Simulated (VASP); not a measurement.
# NiMoIrPdW (P3m1) in VASP: further runs, part 3 of 3

VASP 6.6.1. The steps go on from the part before.

**6. Single point, PBE, collinear spin, ferromagnetic start**

This run uses another cell than the first one, of 16.00 Å³/atom.

The input, INCAR:

```
SYSTEM = NiMoIrPdW
PREC = Accurate
ENCUT = 520
EDIFF = 1E-6
ISMEAR = -1
SIGMA = 0.05
LREAL = .False.
LASPH = .True.
NELM = 150
ALGO = Normal
ISIF = 2
LWAVE = .False.
LCHARG = .True.
ISPIN = 2
MAGMOM = 1 1 0 0.6 0
LORBIT = 11
LMAXMIX = 4
GGA = PE
LELF = .True.
LVHAR = .True.
NBANDS = 40
```

The input, KPOINTS:

```
regular mesh
0
Gamma
  5 5 4
  0 0 0
```

The input, POSCAR:

```
NiMoIrPdW
1.0
    4.1318691260      0.0000000000      0.0000000000
   -2.0659345630      3.5783036282      0.0000000000
    0.0000000000      0.0000000000      5.4101134541
Ni Mo Pd Ir W
1 1 1 1 1
Direct
    0.0000000000      0.0000000000      0.0221794052
    0.6666666667      0.3333333333      0.4593199581
    0.3333333333      0.6666666667      0.7456544259
    0.3333333333      0.6666666667      0.2575199855
    0.6666666667      0.3333333333      0.9997662253
```

Potentials or basis: VASP PAW PBE potentials, release 64 (Ni, Mo_sv, Pd, Ir, W_sv).

Launch:

```
> cat potpaw_PBE.64/Ni/POTCAR potpaw_PBE.64/Mo_sv/POTCAR potpaw_PBE.64/Pd/POTCAR potpaw_PBE.64/Ir/POTCAR potpaw_PBE.64/W_sv/POTCAR > POTCAR
> mpirun -np 1 vasp_std > vasp.out
```

OUTCAR:

```text
SYSTEM = NiMoIrPdW
   PREC = Accurate
   ENCUT = 520
   EDIFF = 1E-6
   ISMEAR = -1
   LREAL = .False.
   LASPH = .True.
   NELM = 150
   ISIF = 2
   ISPIN = 2
   LORBIT = 11
   GGA = PE

 ion  position               nearest neighbor table
   1  0.000  0.000  0.022-   5 2.39   5 2.39   5 2.39   4 2.70   4 2.70   4 2.70   3 2.82   3 2.82
                             3 2.82
   2  0.667  0.333  0.459-   5 2.49   4 2.62   4 2.62   4 2.62   3 2.84   3 2.84   3 2.84   5 2.92

   3  0.333  0.667  0.746-   4 2.64   5 2.75   5 2.75   5 2.75   4 2.77   1 2.82   1 2.82   1 2.82
                             2 2.84   2 2.84   2 2.84
   4  0.333  0.667  0.258-   2 2.62   2 2.62   2 2.62   3 2.64   1 2.70   1 2.70   1 2.70   5 2.76
                             5 2.76   5 2.76   3 2.77
   5  0.667  0.333  1.000-   1 2.39   1 2.39   1 2.39   2 2.49   3 2.75   3 2.75   3 2.75   4 2.76
[... 1695 lines left out ...]
      0.00000      0.00000      0.11999        -0.000000      0.000000      0.005117
      2.06593      1.19277      2.48497        -0.000000      0.000000      0.037044
     -0.00000      2.38554      4.03408        -0.000000      0.000000     -0.008951
     -0.00000      2.38554      1.39321        -0.000000      0.000000      0.016240
      2.06593      1.19277      5.40885         0.000000     -0.000000     -0.049450
 -----------------------------------------------------------------------------------
    total drift:                               -0.000003      0.000001      0.000076

  FREE ENERGIE OF THE ION-ELECTRON SYSTEM (eV)
  ---------------------------------------------------
  free  energy   TOTEN  =       -42.5630656650 eV

  energy  without entropy=      -42.5477463139  energy(sigma->0) =      -42.55540599

 total charge

# of ion       s       p       d       tot
------------------------------------------
    1        0.536   0.534   8.394   9.464
    2        2.353   6.134   3.907  12.393
    3        0.580   0.593   8.423   9.596
    4        0.753   0.710   6.984   8.447
    5        2.442   6.311   3.340  12.093
--------------------------------------------------
tot          6.665  14.282  31.047  51.994

 magnetization (x)

# of ion       s       p       d       tot
------------------------------------------
    1        0.000   0.000   0.000   0.000
    2        0.000  -0.000   0.000   0.000
    3       -0.000  -0.000  -0.000  -0.000
    4       -0.000   0.000  -0.000  -0.000
    5       -0.000  -0.000  -0.000  -0.000
--------------------------------------------------
tot         -0.000   0.000   0.000   0.000
```

OSZICAR:

```text
N       E                     dE             d eps       ncg     rms          rms(c)
DAV:   1     0.643090830386E+03    0.64309E+03   -0.29057E+04  2840   0.158E+03
DAV:   2    -0.274078826763E+01   -0.64583E+03   -0.61885E+03  2744   0.476E+02
DAV:   3    -0.443476107645E+02   -0.41607E+02   -0.38539E+02  3136   0.128E+02
DAV:   4    -0.455022101389E+02   -0.11546E+01   -0.11474E+01  3088   0.220E+01
DAV:   5    -0.455293348837E+02   -0.27125E-01   -0.27120E-01  3736   0.327E+00    0.306E+01
DAV:   6    -0.490659119946E+02   -0.35366E+01   -0.62752E+01  2944   0.100E+02    0.267E+01
DAV:   7    -0.428216030494E+02    0.62443E+01   -0.17697E+01  3344   0.747E+01    0.970E+00
DAV:   8    -0.428406227126E+02   -0.19020E-01   -0.47828E+00  3712   0.217E+01    0.419E+00
DAV:   9    -0.425810600324E+02    0.25956E+00   -0.12854E+00  3928   0.114E+01    0.195E+00
DAV:  10    -0.425738548605E+02    0.72052E-02   -0.74504E-02  3320   0.200E+00    0.149E+00
DAV:  11    -0.425644929785E+02    0.93619E-02   -0.27226E-02  3712   0.213E+00    0.529E-01
DAV:  12    -0.425630820499E+02    0.14109E-02   -0.38734E-03  3600   0.588E-01    0.214E-01
DAV:  13    -0.425630957882E+02   -0.13738E-04   -0.32853E-04  3144   0.175E-01    0.946E-02
DAV:  14    -0.425630680058E+02    0.27782E-04   -0.10780E-04  3440   0.124E-01    0.456E-02
DAV:  15    -0.425630662632E+02    0.17427E-05   -0.36999E-05  3704   0.708E-02    0.163E-02
DAV:  16    -0.425630656650E+02    0.59817E-06   -0.62472E-06  2832   0.307E-02
   1 F= -.42563066E+02 E0= -.42555406E+02  d E =-.153194E-01  mag=    -0.0000
```

stdout:

```text
POSCAR found type information on POSCAR NiMoPdIrW
 POSCAR found :  5 types and       5 ions
 scaLAPACK will be used
 LDA part: xc-table for (Slater+PW92), standard interpolation
 POSCAR, INCAR and KPOINTS ok, starting setup
 FFT: planning ... GRIDC
 FFT: planning ... GRID_SOFT
 FFT: planning ... GRID
 WAVECAR not read
 entering main loop
```

It took 83 s on 1 thread of Intel Xeon Platinum 8488C (Sapphire Rapids), shared host; peak memory 0.29 GiB.

What came out:

```
Free energy                                           : -42.5631 eV
Pressure                                              : 2.2 GPa
Largest force                                         : 0.049 eV/Å
Net moment                                            : 0.00 μB per cell
Valence electrons inside the program's atomic spheres : Ni 9.46; Mo 12.39; Pd 9.60; Ir 8.45; W 12.09
```

Forces on the atoms (eV/Å):
```
Ni   0.000  0.000  0.005
Mo   0.000  0.000  0.037
Pd   0.000  0.000 -0.009
Ir   0.000  0.000  0.016
W    0.000  0.000 -0.049
```

Caveat: the moments typed at the start vanished in this run; spin-orbit coupling is left out, which moves the levels of the heavy elements.

**7. Overview**

```csv
level,spin,cell,k mesh,gap on the mesh (eV),pressure (GPa),moment (μB),largest force (eV/Å)
PBE,"collinear, ferromagnetic start","a = 4.086, b = 4.086, c = 5.341 Å, angles 90.0, 90.0, 120.0°, 5 atoms, atomic positions A",5 × 5 × 4,none,10.4,0.00,0.05
PBE+D3(BJ),"collinear, ferromagnetic start","a = 4.108, b = 4.108, c = 5.372 Å, angles 90.0, 90.0, 120.0°, 5 atoms, atomic positions B",5 × 5 × 4,none,0.3,0.00,0.04
PBE,"non-collinear, typed start, SOC","a = 4.147, b = 4.147, c = 5.416 Å, angles 90.0, 90.0, 120.0°, 5 atoms, atomic positions C",4 × 4 × 3,-,0.2,0.00,0.34
PBE,"collinear, ferromagnetic start","a = 4.113, b = 4.113, c = 5.383 Å, angles 90.0, 90.0, 120.0°, 5 atoms, atomic positions D",5 × 5 × 4,none,5.3,0.00,0.04
PBE,"collinear, ferromagnetic start","a = 4.132, b = 4.132, c = 5.410 Å, angles 90.0, 90.0, 120.0°, 5 atoms, atomic positions E",5 × 5 × 4,none,2.2,0.00,0.05
```

Alike in all rows: task single point; potentials or basis VASP PAW PBE potentials, release 64 (Ni, Mo_sv, Pd, Ir, W_sv); cutoff (eV) 520; smearing fermi-dirac 0.05 eV.

Caveats: some runs use coarse meshes; the moments typed at the start vanished in this run (at least some runs); spin-orbit coupling is left out, which moves the levels of the heavy elements (at least some runs); the cell stands under pressure (at least some runs).

Absolute energies hang on the potentials; compare differences alone.
